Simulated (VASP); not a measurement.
Calculation: r2SCAN meta-GGA, VASP's PBE PAW potentials (set 64) (plane waves; VASP).

VASP input:

### INCAR
```
# general
SYSTEM =PrS2
PREC   =Accurate
ENCUT  =400
LREAL  =F
LASPH  =T

# electronic loop
EDIFF  =1E-6
NELM   =100
ALGO   =Normal
LMAXMIX=6
LMIXTAU=T

# smearing
ISMEAR =1
SIGMA  =0.1

# functional
METAGGA=R2SCAN

# ions
IBRION =2
NSW    =60
ISIF   =3
EDIFFG =-0.02

# output
LWAVE  =F
LCHARG =F
```

POSCAR:
```
PrS2
1
    0.0000000000     3.9741585038     3.9741585038
    3.9741585038     0.0000000000     3.9741585038
    3.9741585038     3.9741585038     0.0000000000
S Pr
4 2
Direct
  0.6250000000   0.6250000000   0.6250000000
  0.1250000000   0.6250000000   0.6250000000
  0.6250000000   0.6250000000   0.1250000000
  0.6250000000   0.1250000000   0.6250000000
  0.0000000000   0.0000000000   0.0000000000
  0.2500000000   0.2500000000   0.2500000000
```

**KPOINTS**
```
Regular mesh
0
G
 6 6 6
```

POTCAR, in this order: S Pr_3 (PBE.64 set). Program: vasp_std.

The 4f electrons are frozen in the core of the lanthanide potential, so 4f levels, which can set the real gap, and their magnetism are missing.

Task: What does the run give for the energy per atom (σ→0), band gap (on the k-mesh)?

Result: 
```
Item                                                         Value
------------------------  ----------------------------------------
energy per atom (σ→0)                              -15.468 eV/atom
band gap (on the k-mesh)  none (metal, semimetal or under 0.01 eV)
```

**OSZICAR**
```
...
DAV:  26    -0.928100303648E+02    0.12747E-04   -0.45732E-05  1306   0.343E-02    0.145E-01
DAV:  27    -0.928100221273E+02    0.82375E-05   -0.14994E-05  1465   0.213E-02    0.561E-02
DAV:  28    -0.928100233205E+02   -0.11932E-05   -0.21175E-06   664   0.928E-03    0.209E-02
DAV:  29    -0.928100212635E+02    0.20569E-05   -0.81153E-07   503   0.690E-03    0.582E-03
DAV:  30    -0.928100240154E+02   -0.27519E-05   -0.43644E-07   468   0.462E-03    0.281E-03
DAV:  31    -0.928100220755E+02    0.19399E-05   -0.13497E-07   484   0.210E-03    0.695E-04
DAV:  32    -0.928100225230E+02   -0.44749E-06   -0.90040E-08   484   0.145E-03
   1 F= -.92810023E+02 E0= -.92809308E+02  d E =-.928100E+02
```

The structure comes from a PrS2 entry (Fd-3m) of the Crystallography Open Database. It puts the atoms as in a cubic Laves phase (MgCu2 type), which is doubtful for a sulfide: known PrS2 is layered, with S–S pairs, and semiconducting. The energy and the missing gap belong to this doubtful cell, not to real PrS2. It was relaxed first. The start is the result of an earlier pass.
